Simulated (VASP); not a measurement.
All values below come from PBE GGA with D3 dispersion (Becke-Johnson damping), VASP's PBE PAW potentials (set 64) (plane waves; VASP 6.6.1).

A VASP calculation is set up with these files.

### POSCAR
```
SnS2
1
    1.8344641977    -3.1773854754    -0.0000000000
    1.8344641977     3.1773854754     0.0000000000
    0.0000000000    -0.0000000000     5.8037459453
Sn S
1 2
Direct
  0.0000000000   0.0000000000   0.0000000000
  0.3333330000   0.6666670000   0.2543552760
  0.6666670000   0.3333330000   0.7456447240
```

INCAR:
```
NELM = 100   ! most electronic steps
SYSTEM = SnS2
LWAVE = .FALSE.
GGA = PE   ! PBE
ISIF = 2   ! forces and stress, cell fixed
ISMEAR = -5   ! tetrahedra, Bloechl
LORBIT = 11   ! lm-projected
ENCUT = 520
LASPH = .TRUE.   ! aspherical one-centre terms
LMAXMIX = 4   ! l cut-off of mixed one-centre charges
ALGO = Normal
LEFG = .TRUE.
LREAL = .FALSE.
LCHARG = .TRUE.
NEDOS = 601   ! DOS grid
EDIFF = 1E-7   ! SCF stop (eV)
IVDW = 12
PREC = Accurate
```

### KPOINTS
```
Automatic mesh
0
Gamma
8 8 5
0 0 0
```

POTCAR, in this order: Sn_d S (PBE.64 set). Program: vasp_std.

Output

OUTCAR:
```
 ion  position               nearest neighbor table
   1  0.000  0.000  0.000-   2 2.58   3 2.58   3 2.58   2 2.58   3 2.58   2 2.58
   2  0.333  0.667  0.254-   1 2.58   1 2.58   1 2.58
   3  0.667  0.333  0.746-   1 2.58   1 2.58   1 2.58
  LATTYP: Found a hexagonal cell.
 ALAT       =     3.6689286382
 C/A-ratio  =     1.5818639493
 Subroutine PRICEL returns:
 Original cell was already a primitive cell.
 Subroutine GETGRP returns: Found 12 space group operations
The static configuration has the point symmetry D_3d.
The dynamic configuration has the point symmetry D_3d.
 Subroutine INISYM returns: Found 12 space group operations
 Subroutine IBZKPT returns following result:
 Found     40 irreducible k-points:

 Following reciprocal coordinates:
            Coordinates               Weight
  0.000000  0.000000  0.000000      1.000000
  0.125000  0.000000  0.000000      6.000000
  0.250000  0.000000  0.000000      6.000000
  0.375000 -0.000000  0.000000      6.000000
  0.500000  0.000000  0.000000      3.000000
  0.125000  0.125000  0.000000      6.000000
  0.250000  0.125000  0.000000     12.000000
  0.375000  0.125000  0.000000     12.000000
  0.250000  0.250000  0.000000      6.000000
  0.375000  0.250000  0.000000      6.000000
  0.000000  0.000000  0.200000      2.000000
  0.125000  0.000000  0.200000      6.000000
  0.000000  0.125000  0.200000      6.000000
  0.250000  0.000000  0.200000      6.000000
  0.000000  0.250000  0.200000      6.000000
  0.375000 -0.000000  0.200000      6.000000
 -0.000000  0.375000  0.200000      6.000000
  0.500000  0.000000  0.200000      6.000000
  0.125000  0.125000  0.200000     12.000000
  0.250000  0.125000  0.200000     12.000000
 -0.125000  0.375000  0.200000     12.000000
  0.375000  0.125000  0.200000     12.000000
 -0.125000  0.500000  0.200000     12.000000
  0.250000  0.250000  0.200000     12.000000
  0.375000  0.250000  0.200000     12.000000
  0.000000  0.000000  0.400000      2.000000
  0.125000  0.000000  0.400000      6.000000
  0.000000  0.125000  0.400000      6.000000
  0.250000  0.000000  0.400000      6.000000
  0.000000  0.250000  0.400000      6.000000
  0.375000 -0.000000  0.400000      6.000000
 -0.000000  0.375000  0.400000      6.000000
  0.500000  0.000000  0.400000      6.000000
  0.125000  0.125000  0.400000     12.000000
  0.250000  0.125000  0.400000     12.000000
 -0.125000  0.375000  0.400000     12.000000
  0.375000  0.125000  0.400000     12.000000
 -0.125000  0.500000  0.400000     12.000000
  0.250000  0.250000  0.400000     12.000000
  0.375000  0.250000  0.400000     12.000000
   k-points           NKPTS =     40   k-points in BZ     NKDIM =     40   number of bands    NBANDS=     17
   number of dos      NEDOS =    601   number of ions     NIONS =      3
   total plane-waves  NPLWV =  37632
   dimension x,y,z NGX =    28 NGY =   28 NGZ =   48
   dimension x,y,z NGXF=    56 NGYF=   56 NGZF=   96
   ions per type =               1   2
   PREC   = accura    normal or accurate (medium, high low for compatibility)
   ISTART =      0    job   : 0-new  1-cont  2-samecut
   ICHARG =      2    charge: 1-file 2-atom 10-const
   ISPIN  =      1    spin polarized calculation?
   LNONCOLLINEAR =      F non collinear calculations
   LSORBIT =      F    spin-orbit coupling
   INIWAV =      1    electr: 0-lowe 1-rand  2-diag
   ENCUT  =  520.0 eV  38.22 Ry    6.18 a.u.   6.82  6.82 10.79*2*pi/ulx,y,z
   NELM   =    100;   NELMIN=  2; NELMDL= -5     # of ELM steps
   EDIFF  = 0.1E-06   stopping-criterion for ELM
   LREAL  =      F    real-space projection
...
```

**OSZICAR**
```
       N       E                     dE             d eps       ncg     rms          rms(c)
DAV:   1     0.201503791837E+03    0.20150E+03   -0.12898E+04  1360   0.183E+03
DAV:   2     0.888931300876E+01   -0.19261E+03   -0.18949E+03  1475   0.404E+02
DAV:   3    -0.129087236243E+02   -0.21798E+02   -0.21438E+02  1702   0.125E+02
DAV:   4    -0.136369690892E+02   -0.72825E+00   -0.72735E+00  1752   0.238E+01
DAV:   5    -0.136541645416E+02   -0.17195E-01   -0.17194E-01  2129   0.371E+00    0.865E+00
DAV:   6    -0.131761558978E+02    0.47801E+00   -0.11943E+00  2036   0.124E+01    0.630E+00
DAV:   7    -0.131526334469E+02    0.23522E-01   -0.29188E-01  1823   0.376E+00    0.204E+00
DAV:   8    -0.131522795332E+02    0.35391E-03   -0.26408E-02  1784   0.175E+00    0.665E-01
DAV:   9    -0.131527345705E+02   -0.45504E-03   -0.24821E-03  1760   0.415E-01    0.147E-01
DAV:  10    -0.131527288261E+02    0.57444E-05   -0.31431E-04  1991   0.154E-01    0.765E-02
DAV:  11    -0.131527843269E+02   -0.55501E-04   -0.82100E-05  1636   0.599E-02    0.192E-02
DAV:  12    -0.131527852782E+02   -0.95136E-06   -0.34840E-06  1915   0.143E-02    0.161E-02
DAV:  13    -0.131527872497E+02   -0.19715E-05   -0.40942E-06  1570   0.153E-02    0.369E-03
DAV:  14    -0.131527872387E+02    0.10992E-07   -0.11504E-07  1553   0.250E-03
   1 F= -.14137918E+02 E0= -.14137918E+02  d E =0.000000E+00
```

**OUTCAR**
```
------------------------ aborting loop because EDIFF is reached ----------------------------------------
 Edisp (eV)   -0.98513
  FORCE on cell =-STRESS in cart. coord.  units (eV):
  Direction    XX          YY          ZZ          XY          YZ          ZX
  --------------------------------------------------------------------------------------
  Total      -0.01955    -0.01955     0.02176     0.00000     0.00000     0.00000
  in kB      -0.46294    -0.46294     0.51524     0.00000     0.00000     0.00000
  external pressure =       -0.14 kB  Pullay stress =        0.00 kB
  volume of cell :       67.66
      direct lattice vectors                 reciprocal lattice vectors
     1.834464198 -3.177385475  0.000000000     0.272559149 -0.157362084  0.000000000
     1.834464198  3.177385475  0.000000000     0.272559149  0.157362084  0.000000000
     0.000000000  0.000000000  5.803745945     0.000000000  0.000000000  0.172302511
  FREE ENERGIE OF THE ION-ELECTRON SYSTEM (eV)
  ---------------------------------------------------
  free  energy   TOTEN  =       -14.1379182046 eV

  energy  without entropy=      -14.1379182046  energy(sigma->0) =      -14.13791820

 total charge

# of ion       s       p       d       tot
------------------------------------------
    1        1.022   1.031  10.139  12.193
    2        1.367   2.334   0.000   3.700
    3        1.367   2.334   0.000   3.700
--------------------------------------------------
tot          3.755   5.698  10.139  19.593

 Electric field gradients after diagonalization (V/A^2)
 (convention: |V_zz| > |V_xx| > |V_yy|)
----------------------------------------------------------------------
 ion       V_xx      V_yy      V_zz     asymmetry (V_yy - V_xx)/ V_zz
----------------------------------------------------------------------
   1      -5.619    -5.615    11.234       0.000
   2      21.848    21.847   -43.696       0.000
   3      21.848    21.847   -43.696       0.000
```
(Selected blocks of OUTCAR.)

The compound is SnS2 in the 1T layered structure. It was relaxed first.
